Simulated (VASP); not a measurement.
# LuBi (Pm-3m) in VASP: further runs

LuBi is run at these levels: PBE, r2SCAN; tasks: single point.

Everything below comes from runs of VASP 6.6.1. Logs are shortened: lines on timing, memory, paths and dates and some standing lists are left out, and cuts for length are marked.

## 1. The cell of the first run

Symmetry: Pm-3m, No. 221, cubic system. The conventional cell has a = 3.819 Å, b = 3.819 Å, c = 3.819 Å, α = 90.00°, β = 90.00°, γ = 90.00°. Within 4.4 Å of Lu (site symmetry m-3m) lie 8 Bi at 3.31 Å and 6 Lu at 3.82 Å. Within 4.4 Å of Bi (site symmetry m-3m) lie 8 Lu at 3.31 Å and 6 Bi at 3.82 Å.

## 2. Single point, PBE

Contents of INCAR:

```
SYSTEM = LuBi
PREC = Accurate
ENCUT = 600
EDIFF = 1E-6
ISMEAR = -1
SIGMA = 0.02
LREAL = .False.
LASPH = .True.
NELM = 120
ALGO = Normal
ISIF = 2
LWAVE = .False.
LCHARG = .False.
GGA = PE
NBANDS = 27
GGA_COMPAT = .False.
```

Contents of KPOINTS:

```
regular mesh
0
Gamma
  5 5 5
  0 0 0
```

Contents of POSCAR:

```
LuBi
1.0
    3.8194134319      0.0000000000      0.0000000000
    0.0000000000      3.8194134319      0.0000000000
    0.0000000000      0.0000000000      3.8194134319
Lu Bi
1 1
Direct
    0.0000000000      0.0000000000      0.0000000000
    0.5000000000      0.5000000000      0.5000000000
```

Potentials or basis: VASP PAW PBE potentials, release 64 (Lu, Bi_d).

Command:

```console
$ cat potpaw_PBE.64/Lu/POTCAR potpaw_PBE.64/Bi_d/POTCAR > POTCAR
$ mpirun -np 1 vasp_std > vasp.out
```

OUTCAR:

```text
SYSTEM = LuBi
   PREC = Accurate
   ENCUT = 600
   EDIFF = 1E-6
   ISMEAR = -1
   LREAL = .False.
   LASPH = .True.
   NELM = 120
   ISIF = 2
   GGA = PE

 ion  position               nearest neighbor table
   1  0.000  0.000  0.000-   2 3.31   2 3.31   2 3.31   2 3.31   2 3.31   2 3.31   2 3.31   2 3.31

   2  0.500  0.500  0.500-   1 3.31   1 3.31   1 3.31   1 3.31   1 3.31   1 3.31   1 3.31   1 3.31

  LATTYP: Found a simple cubic cell.
 ALAT       =     3.8194134319

  Lattice vectors:

 A1 = (   3.8194134319,   0.0000000000,   0.0000000000)
 A2 = (   0.0000000000,   3.8194134319,   0.0000000000)
 A3 = (   0.0000000000,   0.0000000000,   3.8194134319)

Analysis of symmetry for initial positions (statically):
=====================================================================
 Subroutine PRICEL returns:
 Original cell was already a primitive cell.

 Routine SETGRP: Setting up the symmetry group for a
 simple cubic supercell.

 Subroutine GETGRP returns: Found 48 space group operations
 (whereof 48 operations were pure point group operations)
 out of a pool of 48 trial point group operations.

The static configuration has the point symmetry O_h .

Analysis of symmetry for dynamics (positions and initial velocities):
=====================================================================
 Subroutine PRICEL returns:
 Original cell was already a primitive cell.

 Routine SETGRP: Setting up the symmetry group for a
 simple cubic supercell.

 Subroutine GETGRP returns: Found 48 space group operations
 (whereof 48 operations were pure point group operations)
 out of a pool of 48 trial point group operations.

The dynamic configuration has the point symmetry O_h .

 Subroutine INISYM returns: Found 48 space group operations
 (whereof 48 operations are pure point group operations),
 and found     1 'primitive' translations

----------------------------------------------------------------------------------------

                                     Primitive cell

  volume of cell :      55.7173

  direct lattice vectors                    reciprocal lattice vectors
     3.819413432  0.000000000  0.000000000     0.261820308  0.000000000  0.000000000
     0.000000000  3.819413432  0.000000000     0.000000000  0.261820308  0.000000000
     0.000000000  0.000000000  3.819413432     0.000000000  0.000000000  0.261820308

  length of vectors
     3.819413432  3.819413432  3.819413432     0.261820308  0.261820308  0.261820308

  position of ions in fractional coordinates (direct lattice)
     0.000000000  0.000000000  0.000000000
     0.500000000  0.500000000  0.500000000

  ion indices of the primitive-cell ions
   primitive index   ion index
                 1           1
                 2           2

----------------------------------------------------------------------------------------

 KPOINTS: regular mesh

Automatic generation of k-mesh.
 Grid dimensions read from file:
 generate k-points for:    5    5    5

 Generating k-lattice:

  Cartesian coordinates                     Fractional coordinates (reciprocal lattice)
     0.052364062  0.000000000  0.000000000     0.200000000  0.000000000  0.000000000
     0.000000000  0.052364062  0.000000000     0.000000000  0.200000000  0.000000000
     0.000000000  0.000000000  0.052364062     0.000000000  0.000000000  0.200000000

  Length of vectors
     0.052364062  0.052364062  0.052364062

  Shift w.r.t. Gamma in fractional coordinates (k-lattice)
     0.000000000  0.000000000  0.000000000

 Subroutine IBZKPT returns following result:
 ===========================================

 Found     10 irreducible k-points:

 Following reciprocal coordinates:
            Coordinates               Weight
  0.000000  0.000000  0.000000      1.000000
  0.200000  0.000000  0.000000      6.000000
  0.400000  0.000000  0.000000      6.000000
  0.200000  0.200000  0.000000     12.000000
  0.400000  0.200000  0.000000     24.000000
  0.400000  0.400000  0.000000     12.000000
  0.200000  0.200000  0.200000      8.000000
  0.400000  0.200000  0.200000     24.000000
  0.400000  0.400000  0.200000     24.000000
  0.400000  0.400000  0.400000      8.000000
   k-points           NKPTS =     10   k-points in BZ     NKDIM =     10   number of bands    NBANDS=     27
   number of dos      NEDOS =    301   number of ions     NIONS =      2
   total plane-waves  NPLWV =  32768
   dimension x,y,z NGX =    32 NGY =   32 NGZ =   32
   dimension x,y,z NGXF=    64 NGYF=   64 NGZF=   64
   ions per type =               1   1
   NGX,Y,Z   is equivalent  to a cutoff of  13.93, 13.93, 13.93 a.u.
   NGXF,Y,Z  is equivalent  to a cutoff of  27.86, 27.86, 27.86 a.u.
 SYSTEM =  LuBi
   PREC   = accura    normal or accurate (medium, high low for compatibility)
   ISTART =      0    job   : 0-new  1-cont  2-samecut
   ICHARG =      2    charge: 1-file 2-atom 10-const
   ISPIN  =      1    spin polarized calculation?
   LNONCOLLINEAR =      F non collinear calculations
   LSORBIT =      F    spin-orbit coupling
   LASPH  =      T    aspherical Exc in radial PAW
   ENCUT  =  600.0 eV  44.10 Ry    6.64 a.u.   7.63  7.63  7.63*2*pi/ulx,y,z
   NELM   =    120;   NELMIN=  2; NELMDL= -5     # of ELM steps
   EDIFF  = 0.1E-05   stopping-criterion for ELM
   LREAL  =      F    real-space projection
   EDIFFG = 0.1E-04   stopping-criterion for IOM
   NSW    =      0    number of steps for IOM
   IBRION =     -1    ionic relax: 0-MD 1-quasi-New 2-CG
   NFREE  =      0    steps in history (QN), initial steepest desc. (CG)
   ISIF   =      2    stress and relaxation
   ISYM   =      2    0-nonsym 1-usesym 2-fastsym
   POTIM  = 0.5000    time-step for ionic-motion
   TEBEG  =    0.0;   TEEND  =   0.0 temperature during run
   PSTRESS=    0.0 pullay stress
   NELECT =      40.0000    total number of electrons
   NUPDOWN=      -1.0000    fix difference up-down
   EMIN   =  10.00;   EMAX   =-10.00  energy-range for DOS
   EFERMI =   0.00;   METHOD = LEGACY
   ISMEAR =    -1;   SIGMA  =   0.02  broadening in eV -4-tet -1-fermi 0-gaus
   EFERMI_NEDOS =   21; number of points for ismear=-14 and -15
   IALGO  =     38    algorithm
   IMIX   =      4    mixing-type and parameters
     AMIX     =   0.40;   BMIX     =  1.00
     AMIX_MAG =   1.60;   BMIX_MAG =  1.00
  volume/ion in A,a.u.               =      27.86       188.00
  Fermi-wavevector in a.u.,A,eV,Ry     =   1.465879  2.770110 29.236220  2.148802
  Thomas-Fermi vector in A             =   2.581683
   LORBIT       =      0    0 simple, 1 ext, 2 COOP (PROOUT), +10 PAW based schemes
   GGA     = PE    functional components
   LHFCALC =     F    Hartree Fock is set to
   AEXX    =    0.0000 exact exchange contribution
   IVDW    =     0    specifies the selected vdW correction
   LEPSILON=     F    determine dielectric tensor
   LRPA    =     F    only Hartree local field effects (RPA)
 non-spin polarized calculation
  energy-cutoff  :      600.00
  volume of cell :       55.72
 maximum number of plane-waves:      1876
 NGX is ok and might be reduce to    32
   NGX = 15   NGY = 15   NGZ = 15

 number of electron      40.0000002 magnetization

 Free energy of the ion-electron system (eV)
  ---------------------------------------------------
  ext. energy  EPLUGINS =         0.00000000
  ---------------------------------------------------
  free energy    TOTEN  =        -9.22970777 eV

  energy without entropy =       -9.22051354  energy(sigma->0) =       -9.22511066

 E-fermi :   6.0900     XC(G=0): -10.8255

 val. band max:        6.0854571203   @ k =   0.2000   0.2000   0.0000
 cond. band min:       6.1246343651   @ k =   0.4000   0.0000   0.0000
 fundamental gap:      0.0391772448
 Fermi energy:         6.0899815313

 k-point     1 :       0.0000    0.0000    0.0000
  band No.  band energies     occupation
      1     -50.9187      2.00000
      2     -21.5377      2.00000
      3     -21.5377      2.00000
      4     -21.5377      2.00000
      5     -16.2779      2.00000
      6     -16.2779      2.00000
[... 19 lines left out ...]
     26       9.4570      0.00000
     27      15.4618      0.00000

 k-point     2 :       0.2000    0.0000    0.0000
  band No.  band energies     occupation
      1     -50.9179      2.00000
      2     -21.5739      2.00000
      3     -21.5359      2.00000
      4     -21.5359      2.00000
      5     -16.2767      2.00000
      6     -16.2547      2.00000
[... 19 lines left out ...]
     26      10.1445      0.00000
     27      13.5949      0.00000

 k-point     3 :       0.4000    0.0000    0.0000
  band No.  band energies     occupation
      1     -50.9166      2.00000
      2     -21.6319      2.00000
      3     -21.5330      2.00000
      4     -21.5330      2.00000
      5     -16.2747      2.00000
      6     -16.2437      2.00000
[... 19 lines left out ...]
     26      11.7689      0.00000
     27      12.0228      0.00000

 k-point     4 :       0.2000    0.2000    0.0000
  band No.  band energies     occupation
      1     -50.9171      2.00000
      2     -21.5733      2.00000
      3     -21.5680      2.00000
      4     -21.5332      2.00000
      5     -16.2649      2.00000
      6     -16.2446      2.00000
[... 19 lines left out ...]
     26      12.4319      0.00000
     27      13.6204      0.00000

 k-point     5 :       0.4000    0.2000    0.0000
  band No.  band energies     occupation
      1     -50.9158      2.00000
      2     -21.6264      2.00000
      3     -21.5654      2.00000
      4     -21.5289      2.00000
      5     -16.2599      2.00000
      6     -16.2547      2.00000
[... 19 lines left out ...]
     26      11.3468      0.00000
     27      12.8075      0.00000

 k-point     6 :       0.4000    0.4000    0.0000
  band No.  band energies     occupation
      1     -50.9145      2.00000
      2     -21.6183      2.00000
      3     -21.6164      2.00000
      4     -21.5224      2.00000
      5     -16.2722      2.00000
      6     -16.2519      2.00000
[... 19 lines left out ...]
     26      10.3563      0.00000
     27      13.8707      0.00000

 k-point     7 :       0.2000    0.2000    0.2000
  band No.  band energies     occupation
      1     -50.9163      2.00000
      2     -21.5699      2.00000
      3     -21.5662      2.00000
      4     -21.5662      2.00000
      5     -16.2459      2.00000
      6     -16.2444      2.00000
[... 19 lines left out ...]
     26      11.8162      0.00000
     27      14.7945      0.00000

 k-point     8 :       0.4000    0.2000    0.2000
  band No.  band energies     occupation
      1     -50.9150      2.00000
      2     -21.6220      2.00000
      3     -21.5631      2.00000
      4     -21.5610      2.00000
      5     -16.2599      2.00000
      6     -16.2487      2.00000
[... 19 lines left out ...]
     26      11.8740      0.00000
     27      13.5442      0.00000

 k-point     9 :       0.4000    0.4000    0.2000
  band No.  band energies     occupation
      1     -50.9137      2.00000
      2     -21.6155      2.00000
      3     -21.6146      2.00000
      4     -21.5566      2.00000
      5     -16.2683      2.00000
      6     -16.2535      2.00000
[... 19 lines left out ...]
     26      11.8981      0.00000
     27      13.3640      0.00000

 k-point    10 :       0.4000    0.4000    0.4000
  band No.  band energies     occupation
      1     -50.9125      2.00000
      2     -21.6118      2.00000
      3     -21.6118      2.00000
      4     -21.6106      2.00000
      5     -16.2623      2.00000
      6     -16.2560      2.00000
[... 19 lines left out ...]
     26      11.3557      0.00000
     27      12.9897      0.00000

------------------------ aborting loop because EDIFF is reached ----------------------------------------

  FORCE on cell =-STRESS in cart. coord.  units (eV):
  Direction    XX          YY          ZZ          XY          YZ          ZX
  --------------------------------------------------------------------------------------
  -------------------------------------------------------------------------------------
  Total        0.3026785      0.3026785      0.3026785     -0.0000000     -0.0000000      0.0000000
  in kB        8.7036659      8.7036659      8.7036659     -0.0000000     -0.0000000      0.0000000
  external PRESSURE =       8.7036659 kB  Pullay stress =       0.0000000 kB

 VOLUME and BASIS-vectors are now :
 -----------------------------------------------------------------------------
  energy-cutoff  :      600.00
  volume of cell :       55.72
      direct lattice vectors                 reciprocal lattice vectors
     3.819413432  0.000000000  0.000000000     0.261820308  0.000000000  0.000000000
     0.000000000  3.819413432  0.000000000     0.000000000  0.261820308  0.000000000
     0.000000000  0.000000000  3.819413432     0.000000000  0.000000000  0.261820308

 POSITION                                       TOTAL-FORCE (eV/Angst)
 -----------------------------------------------------------------------------------
      0.00000      0.00000      0.00000         0.000000      0.000000      0.000000
      1.90971      1.90971      1.90971         0.000000      0.000000      0.000000
 -----------------------------------------------------------------------------------
    total drift:                                0.000000      0.000000     -0.000000

  FREE ENERGIE OF THE ION-ELECTRON SYSTEM (eV)
  ---------------------------------------------------
  free  energy   TOTEN  =        -9.2297077671 eV

  energy  without entropy=       -9.2205135431  energy(sigma->0) =       -9.22511066
```

Run time: 18 s. Hardware: 1 thread of Intel Xeon Platinum 8375C at 2.90GHz (Ice Lake), shared host; peak memory 0.19 GiB.

What came out:

```
Free energy            : -9.2297 eV
Pressure               : 0.9 GPa
Band gap on the k mesh : zero (bands 20 and 21 overlap by 0.39 eV)
```

Caveat: the structure was generated, so it needn't be the stable form of LuBi; spin-orbit coupling is left out, which moves the levels of the heavy elements.

## 3. Single point, r2SCAN

POSCAR is that of step 2.

Contents of INCAR.step1:

```
SYSTEM = LuBi
PREC = Accurate
ENCUT = 660
ISMEAR = -1
SIGMA = 0.02
LREAL = .False.
LASPH = .True.
NELM = 120
NBANDS = 27
GGA = PE
ALGO = Normal
EDIFF = 1E-5
LWAVE = .True.
LCHARG = .False.
GGA_COMPAT = .False.
```

Contents of INCAR.step2:

```
SYSTEM = LuBi
PREC = Accurate
ENCUT = 660
EDIFF = 1E-6
ISMEAR = -1
SIGMA = 0.02
LREAL = .False.
LASPH = .True.
NELM = 120
ALGO = Normal
ISIF = 2
LWAVE = .False.
LCHARG = .False.
METAGGA = R2SCAN
LMIXTAU = .True.
NBANDS = 27
ISTART = 1
GGA_COMPAT = .False.
```

Contents of KPOINTS:

```
Automatic mesh
0
Gamma
  4 4 4
  0 0 0
```

Potentials or basis: VASP PAW PBE potentials, release 64 (Lu, Bi_d).

Command:

```console
$ cat potpaw_PBE.64/Lu/POTCAR potpaw_PBE.64/Bi_d/POTCAR > POTCAR
$ cp INCAR.step1 INCAR
$ mpirun -np 1 vasp_std > vasp.out
$ cp INCAR.step2 INCAR
$ mpirun -np 1 vasp_std > vasp.out
```

OUTCAR:

```text
SYSTEM = LuBi
   PREC = Accurate
   ENCUT = 660
   EDIFF = 1E-6
   ISMEAR = -1
   LREAL = .False.
   LASPH = .True.
   NELM = 120
   ISIF = 2
   METAGGA = R2SCAN
   ISTART = 1

 ion  position               nearest neighbor table
   1  0.000  0.000  0.000-   2 3.31   2 3.31   2 3.31   2 3.31   2 3.31   2 3.31   2 3.31   2 3.31

   2  0.500  0.500  0.500-   1 3.31   1 3.31   1 3.31   1 3.31   1 3.31   1 3.31   1 3.31   1 3.31

  LATTYP: Found a simple cubic cell.
 ALAT       =     3.8194134319

  Lattice vectors:

 A1 = (   3.8194134319,   0.0000000000,   0.0000000000)
 A2 = (   0.0000000000,   3.8194134319,   0.0000000000)
 A3 = (   0.0000000000,   0.0000000000,   3.8194134319)

Analysis of symmetry for initial positions (statically):
=====================================================================
 Subroutine PRICEL returns:
 Original cell was already a primitive cell.

 Routine SETGRP: Setting up the symmetry group for a
 simple cubic supercell.

[... 144 lines left out ...]
  ext. energy  EPLUGINS =         0.00000000
  ---------------------------------------------------
  free energy    TOTEN  =       -97.47574889 eV

  energy without entropy =      -97.47122415  energy(sigma->0) =      -97.47348652

 E-fermi :   6.1265     XC(G=0): -11.7222

 val. band max:        6.0701266838   @ k =   0.5000   0.5000   0.2500
 cond. band min:       6.1641906965   @ k =   0.5000   0.2500   0.0000
 fundamental gap:      0.0940640127
 Fermi energy:         6.1264671547

 k-point     1 :       0.0000    0.0000    0.0000
  band No.  band energies     occupation
      1     -52.7568      2.00000
      2     -22.7190      2.00000
      3     -22.7190      2.00000
      4     -22.7190      2.00000
      5     -16.9939      2.00000
      6     -16.9939      2.00000
[... 289 lines left out ...]
     26      11.1892      0.00000
     27      13.0815      0.00000

------------------------ aborting loop because EDIFF is reached ----------------------------------------

  FORCE on cell =-STRESS in cart. coord.  units (eV):
  Direction    XX          YY          ZZ          XY          YZ          ZX
  --------------------------------------------------------------------------------------
  -------------------------------------------------------------------------------------
  Total       -0.0318679     -0.0318679     -0.0318679     -0.0000000     -0.0000000     -0.0000000
  in kB       -0.9163771     -0.9163771     -0.9163771     -0.0000000     -0.0000000     -0.0000000
  external PRESSURE =      -0.9163771 kB  Pullay stress =       0.0000000 kB

 VOLUME and BASIS-vectors are now :
 -----------------------------------------------------------------------------
  energy-cutoff  :      660.00
  volume of cell :       55.72
      direct lattice vectors                 reciprocal lattice vectors
     3.819413432  0.000000000  0.000000000     0.261820308  0.000000000  0.000000000
     0.000000000  3.819413432  0.000000000     0.000000000  0.261820308  0.000000000
     0.000000000  0.000000000  3.819413432     0.000000000  0.000000000  0.261820308

 POSITION                                       TOTAL-FORCE (eV/Angst)
 -----------------------------------------------------------------------------------
      0.00000      0.00000      0.00000         0.000000      0.000000      0.000000
      1.90971      1.90971      1.90971         0.000000      0.000000      0.000000
 -----------------------------------------------------------------------------------
    total drift:                                0.000000      0.000000     -0.000000

  FREE ENERGIE OF THE ION-ELECTRON SYSTEM (eV)
  ---------------------------------------------------
  free  energy   TOTEN  =       -97.4757488920 eV

  energy  without entropy=      -97.4712241503  energy(sigma->0) =      -97.47348652
```

It took 53 s on 1 thread of Intel Xeon Platinum 8375C at 2.90GHz (Ice Lake), shared host; peak memory 0.21 GiB.

What came out:

| Property | Result |
| --- | --- |
| Free energy | -97.4757 eV |
| Pressure | -0.1 GPa |
| Band gap on the k mesh | zero (bands 20 and 21 overlap by 0.32 eV) |

Levels at points of the mesh, in eV from the Fermi level:
| k point | band 18 | band 19 | band 20 | band 21 | band 22 | band 23 |
| --- | --- | --- | --- | --- | --- | --- |
| (0.00, 0.00, 0.00) | -0.39 | -0.39 | 0.20 | 0.20 | 0.20 | 1.45 |
| (0.50, 0.00, 0.00) | -6.04 | -0.71 | -0.71 | 0.21 | 3.64 | 4.50 |
| (0.50, 0.50, 0.00) | -3.80 | -3.80 | -1.30 | 2.08 | 2.08 | 2.13 |
| (0.50, 0.50, 0.50) | -4.10 | -4.10 | -4.10 | 2.48 | 2.48 | 2.48 |

Caveat: the k points lie up to 0.41 Å⁻¹ apart; the structure was generated, so it needn't be the stable form of LuBi; the PAW data sets were made with another functional, which shifts forces and pressure a little; spin-orbit coupling is left out, which moves the levels of the heavy elements.

[end of part 1 of 2]

The gap in the log of VASP goes by the Fermi energy; the results here count the filled bands.